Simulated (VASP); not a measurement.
Given:

```
CELL_PARAMETERS angstrom
      1.57070    -2.72052     0.00000
      1.57070     2.72052     0.00000
      0.00000     0.00000     3.49139
ATOMIC_POSITIONS crystal
  Hf 0.00000 0.00000 0.00000
  B  0.33333 0.66667 0.50000
  B  0.66667 0.33333 0.50000
```

All values below come from PBE GGA, VASP's PBE PAW potentials (set 64) (plane waves; VASP). Numerical set-up: 600 eV cut-off, 18×18×14 Γ-centred mesh, first-order Methfessel-Paxton smearing of 0.10 eV, potentials Hf_pv B.

Each row applies one change to this cell, which was relaxed at other settings and keeps the small stress of the first row; at a fixed cut-off the stress holds a Pulay part, so it need not integrate to ΔE exactly. Stress is in GPa, positive when the cell is compressed.

```json
[
 {"change": "none", "ΔE (meV/atom)": "0.0", "σxx": "0.29", "σyy": "0.29", "σzz": "-0.70", "largest shear component, with its sign (GPa)": "0.00", "largest force (eV/Å)": "0.000"},
 {"change": "uniaxial strain of +0.5 % along z", "ΔE (meV/atom)": "0.5", "σxx": "-0.32", "σyy": "-0.32", "σzz": "-2.92", "largest shear component, with its sign (GPa)": "0.00", "largest force (eV/Å)": "0.000"},
 {"change": "uniaxial strain of -0.5 % along z", "ΔE (meV/atom)": "0.2", "σxx": "0.92", "σyy": "0.92", "σzz": "1.60", "largest shear component, with its sign (GPa)": "0.00", "largest force (eV/Å)": "0.000"},
 {"change": "uniaxial strain of +1.0 % along z", "ΔE (meV/atom)": "1.8", "σxx": "-0.91", "σyy": "-0.91", "σzz": "-5.08", "largest shear component, with its sign (GPa)": "0.00", "largest force (eV/Å)": "0.000"},
 {"change": "uniaxial strain of -1.0 % along z", "ΔE (meV/atom)": "1.0", "σxx": "1.57", "σyy": "1.57", "σzz": "3.97", "largest shear component, with its sign (GPa)": "0.00", "largest force (eV/Å)": "0.000"},
 {"change": "uniaxial strain of +1.5 % along z", "ΔE (meV/atom)": "3.7", "σxx": "-1.49", "σyy": "-1.49", "σzz": "-7.16", "largest shear component, with its sign (GPa)": "0.00", "largest force (eV/Å)": "0.000"},
 {"change": "uniaxial strain of -1.5 % along z", "ΔE (meV/atom)": "2.7", "σxx": "2.24", "σyy": "2.24", "σzz": "6.41", "largest shear component, with its sign (GPa)": "0.00", "largest force (eV/Å)": "0.000"},
 {"change": "uniaxial strain of +2.0 % along z", "ΔE (meV/atom)": "(withheld)", "σxx": "(withheld)", "σyy": "(withheld)", "σzz": "(withheld)", "largest shear component, with its sign (GPa)": "(withheld)", "largest force (eV/Å)": "(withheld)"},
 {"change": "uniaxial strain of -2.0 % along z", "ΔE (meV/atom)": "5.1", "σxx": "2.94", "σyy": "2.94", "σzz": "8.92", "largest shear component, with its sign (GPa)": "0.00", "largest force (eV/Å)": "0.000"},
 {"change": "uniaxial strain of +2.5 % along z", "ΔE (meV/atom)": "(withheld)", "σxx": "(withheld)", "σyy": "(withheld)", "σzz": "(withheld)", "largest shear component, with its sign (GPa)": "(withheld)", "largest force (eV/Å)": "(withheld)"},
 {"change": "uniaxial strain of -2.5 % along z", "ΔE (meV/atom)": "8.3", "σxx": "3.68", "σyy": "3.68", "σzz": "11.49", "largest shear component, with its sign (GPa)": "0.00", "largest force (eV/Å)": "0.000"},
 {"change": "uniaxial strain of +3.0 % along z", "ΔE (meV/atom)": "13.0", "σxx": "-3.12", "σyy": "-3.12", "σzz": "-12.97", "largest shear component, with its sign (GPa)": "0.00", "largest force (eV/Å)": "0.000"},
 {"change": "uniaxial strain of -3.0 % along z", "ΔE (meV/atom)": "12.3", "σxx": "4.44", "σyy": "4.44", "σzz": "14.12", "largest shear component, with its sign (GPa)": "0.00", "largest force (eV/Å)": "0.000"}
]
```

Complete the blanks.

- uniaxial strain of +2.0 % along z, ΔE (meV/atom): 6.2
- uniaxial strain of +2.0 % along z, σxx: -2.04
- uniaxial strain of +2.0 % along z, σyy: -2.04
- uniaxial strain of +2.0 % along z, σzz: -9.17
- uniaxial strain of +2.0 % along z, largest shear component, with its sign (GPa): 0.00
- uniaxial strain of +2.0 % along z, largest force (eV/Å): 0.000
- uniaxial strain of +2.5 % along z, ΔE (meV/atom): 9.3
- uniaxial strain of +2.5 % along z, σxx: -2.59
- uniaxial strain of +2.5 % along z, σyy: -2.59
- uniaxial strain of +2.5 % along z, σzz: -11.10
- uniaxial strain of +2.5 % along z, largest shear component, with its sign (GPa): 0.00
- uniaxial strain of +2.5 % along z, largest force (eV/Å): 0.000

Failed runs are left out, and for metals the shear rows, which the mesh's noise covers.

The compound is HfB2 in the AlB2 type structure.
